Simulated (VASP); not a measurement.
Method: PBE GGA, VASP's PBE PAW potentials (set 64) (plane waves; VASP).

VASP ran on this input.

**INCAR**
```
# general
SYSTEM   =  Al, (111) planes slid
PREC     =  Normal
ENCUT    =  400   # plane-wave cut-off (eV)
LREAL    =  Auto   # projection in real space or not
LASPH    =  .TRUE.   # aspherical one-centre terms
SYMPREC  =  1E-4

# electronic loop
EDIFF    =  1E-6   # SCF stop (eV)
NELM     =  100   # most electronic steps
NELMIN   =  4
ALGO     =  Normal

# smearing
ISMEAR   =  1   # Methfessel-Paxton
SIGMA    =  0.1

# functional
GGA      =  PE

# output
LWAVE    =  .FALSE.
LCHARG   =  .FALSE.
LORBIT   =  11
LVHAR    =  .TRUE.
```

File KPOINTS:
```
Automatic mesh
0
Gamma
14 14 2
0 0 0
```

POSCAR:
```
Al, (111) planes slid
1
    2.8637820000     0.0000000000     0.0000000000
   -1.4318910000     2.4801080000     0.0000000000
    0.3579730000     0.2066760000    21.0444170000
Al
9
Direct
  0.9999830000   0.9999920000   0.0001000000
  0.6481310000   0.3240660000   0.1112110000
  0.2962800000   0.6481400000   0.2223220000
  0.9444280000   0.9722140000   0.3334330000
  0.5925760000   0.2962880000   0.4445440000
  0.2407240000   0.6203620000   0.5556560000
  0.8888720000   0.9444360000   0.6667670000
  0.5370200000   0.2685100000   0.7778780000
  0.1851690000   0.5925840000   0.8889890000
```

POTCAR, in this order: Al (PBE.64 set). Program: vasp_std. Read from the step before: WAVECAR.

The resulting files:

### OSZICAR
```
       N       E                     dE             d eps       ncg     rms          rms(c)
DAV:   1    -0.336442107487E+02   -0.33644E+02   -0.42802E-03  4474   0.262E-01    0.589E-02
DAV:   2    -0.336552155576E+02   -0.11005E-01   -0.12020E-01  5080   0.137E+00    0.256E-01
DAV:   3    -0.336434820656E+02    0.11733E-01   -0.75475E-02  5450   0.112E+00    0.722E-03
DAV:   4    -0.336436000418E+02   -0.11798E-03   -0.12616E-03  4674   0.964E-02    0.363E-03
DAV:   5    -0.336436090940E+02   -0.90522E-05   -0.11540E-04  4448   0.226E-02    0.340E-03
DAV:   6    -0.336436103047E+02   -0.12108E-05   -0.16624E-05  3344   0.720E-03    0.309E-03
DAV:   7    -0.336436104771E+02   -0.17239E-06   -0.28088E-06  2678   0.322E-03
   1 F= -.33643610E+02 E0= -.33643288E+02  d E =-.966849E-03
```

**OUTCAR**
```
------------------------ aborting loop because EDIFF is reached ----------------------------------------
  FORCE on cell =-STRESS in cart. coord.  units (eV):
  Direction    XX          YY          ZZ          XY          YZ          ZX
  --------------------------------------------------------------------------------------
  Total       -0.5457272     -0.3378988     -0.8090685     -0.1799847     -0.0775268     -0.1342804
  in kB       -5.8497692     -3.6220110     -8.6725820     -1.9292953     -0.8310272     -1.4393814
  external PRESSURE =      -6.0481207 kB  Pullay stress =       0.0000000 kB
  volume of cell :      149.47
      direct lattice vectors                 reciprocal lattice vectors
     2.863782000  0.000000000  0.000000000     0.349188590  0.201604124 -0.007919764
    -1.431891000  2.480108000  0.000000000     0.000000000  0.403208247 -0.003959885
     0.357973000  0.206676000 21.044417000     0.000000000  0.000000000  0.047518541
 POSITION                                       TOTAL-FORCE (eV/Angst)
 -----------------------------------------------------------------------------------
      1.43189      2.48011      0.00210        -0.095793     -0.055306      0.116128
      1.43189      0.82670      2.34037        -0.017007     -0.009819     -0.003150
      0.00000      1.65341      4.67864         0.010419      0.006015     -0.000679
      1.43189      2.48011      7.01690        -0.002805     -0.001619     -0.004275
      1.43189      0.82670      9.35517         0.000000     -0.000000      0.000000
      0.00000      1.65341     11.69346         0.002805      0.001619      0.004275
      1.43189      2.48011     14.03172        -0.010419     -0.006015      0.000679
      1.43189      0.82670     16.36999         0.017007      0.009819      0.003150
      0.00000      1.65341     18.70826         0.095793      0.055306     -0.116128
 -----------------------------------------------------------------------------------
    total drift:                               -0.000229     -0.000166     -0.000018
  FREE ENERGIE OF THE ION-ELECTRON SYSTEM (eV)
  ---------------------------------------------------
  free  energy   TOTEN  =       -33.6436104771 eV

  energy  without entropy=      -33.6426436276  energy(sigma->0) =      -33.64328819

 total charge

# of ion       s       p       d       tot
------------------------------------------
    1        0.430   0.338   0.000   0.768
    2        0.428   0.337   0.000   0.765
    3        0.428   0.338   0.000   0.765
    4        0.428   0.337   0.000   0.765
    5        0.428   0.337   0.000   0.765
    6        0.428   0.337   0.000   0.765
    7        0.428   0.338   0.000   0.765
    8        0.428   0.337   0.000   0.765
    9        0.430   0.338   0.000   0.768
--------------------------------------------------
tot          3.854   3.038   0.000   6.892
```
(Selected blocks of OUTCAR.)

The cell is a supercell, built from Al (fcc). VASP warned that the highest band is occupied, so more bands are needed.
